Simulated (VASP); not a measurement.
These are RPBE GGA, VASP's PBE PAW potentials (set 64) (plane waves; VASP 6.6.1) values and carry that method's errors.

The input files of a VASP run:

**KPOINTS**
```
Automatic mesh
0
Gamma
13 13 6
0 0 0
```

### INCAR
```
ISMEAR = 1
SYSTEM = Cd
GGA = RP   ! RPBE
LREAL = .FALSE.   ! projection in real space or not
LWAVE = .FALSE.
LCHARG = .FALSE.
LMAXMIX = 4
PREC = Accurate
ENCUT = 400
NELM = 100   ! most electronic steps
LASPH = .TRUE.   ! aspherical one-centre terms
ISIF = 2   ! forces and stress, cell fixed
SIGMA = 0.1   ! width (eV)
EDIFF = 1E-6   ! SCF stop (eV)
ALGO = Normal
```

POSCAR:
```
Cd
1.0
  1.5120550000  -2.5748210000   0.0000000000
  1.5120550000   2.5748210000   0.0000000000
  0.0000000000   0.0000000000   5.7200160000
Cd
2
Cartesian
  1.5120550000   0.8582753832   1.4300040000
  1.5416096270  -0.8582753832   4.2900120000
```

POTCAR, in this order: Cd (PBE.64 set). Program: vasp_std.

The run wrote:

### OSZICAR
```
       N       E                     dE             d eps       ncg     rms          rms(c)
DAV:   1     0.142375154047E+03    0.14238E+03   -0.11680E+04 10928   0.123E+03
DAV:   2     0.217055832299E+01   -0.14020E+03   -0.13789E+03 11304   0.342E+02
DAV:   3    -0.712643703907E+00   -0.28832E+01   -0.28771E+01 13528   0.586E+01
DAV:   4    -0.715726658560E+00   -0.30830E-02   -0.30829E-02 12560   0.164E+00
DAV:   5    -0.715735568871E+00   -0.89103E-05   -0.89099E-05 13416   0.825E-02    0.446E+00
DAV:   6    -0.661218479816E+00    0.54517E-01   -0.19567E-01 11416   0.564E+00    0.349E+00
DAV:   7    -0.664540871361E+00   -0.33224E-02   -0.34458E-02 12584   0.197E+00    0.135E+00
DAV:   8    -0.665901936628E+00   -0.13611E-02   -0.43918E-03 11880   0.911E-01    0.957E-02
DAV:   9    -0.666006889772E+00   -0.10495E-03   -0.54844E-05 13816   0.791E-02    0.389E-02
DAV:  10    -0.666052974707E+00   -0.46085E-04   -0.50206E-05 11800   0.782E-02    0.468E-03
DAV:  11    -0.666052882922E+00    0.91785E-07   -0.64734E-08  9440   0.290E-03
   1 F= -.66605288E+00 E0= -.66580476E+00  d E =-.744378E-03
```

### OUTCAR
```
------------------------ aborting loop because EDIFF is reached ----------------------------------------
  FORCE on cell =-STRESS in cart. coord.  units (eV):
  Direction    XX          YY          ZZ          XY          YZ          ZX
  --------------------------------------------------------------------------------------
  Total        0.8142976      1.2828086      0.5047870      0.0091107      0.0000000      0.0000000
  in kB       29.2921930     46.1456297     18.1583704      0.3277319      0.0000000      0.0000000
  external PRESSURE =      31.1987311 kB  Pullay stress =       0.0000000 kB
  volume of cell :       44.54
      direct lattice vectors                 reciprocal lattice vectors
     1.512055000 -2.574821000  0.000000000     0.330675802 -0.194188256  0.000000000
     1.512055000  2.574821000  0.000000000     0.330675802  0.194188256  0.000000000
     0.000000000  0.000000000  5.720016000     0.000000000  0.000000000  0.174824686
 POSITION                                       TOTAL-FORCE (eV/Angst)
 -----------------------------------------------------------------------------------
      1.51205      0.85828      1.43000         0.007450     -0.002808      0.000000
      1.54161     -0.85828      4.29001        -0.007450      0.002808      0.000000
 -----------------------------------------------------------------------------------
    total drift:                                0.000011      0.000043     -0.000000
  FREE ENERGIE OF THE ION-ELECTRON SYSTEM (eV)
  ---------------------------------------------------
  free  energy   TOTEN  =        -0.6660528829 eV

  energy  without entropy=       -0.6653085045  energy(sigma->0) =       -0.66580476
```
(Selected blocks of OUTCAR.)

The compound is Cd in the hcp structure. The cell was not relaxed at this level, atoms are displaced from their ideal sites. The run is one of a series of settings (GGA = RP against the base run), some of them coarse on purpose.
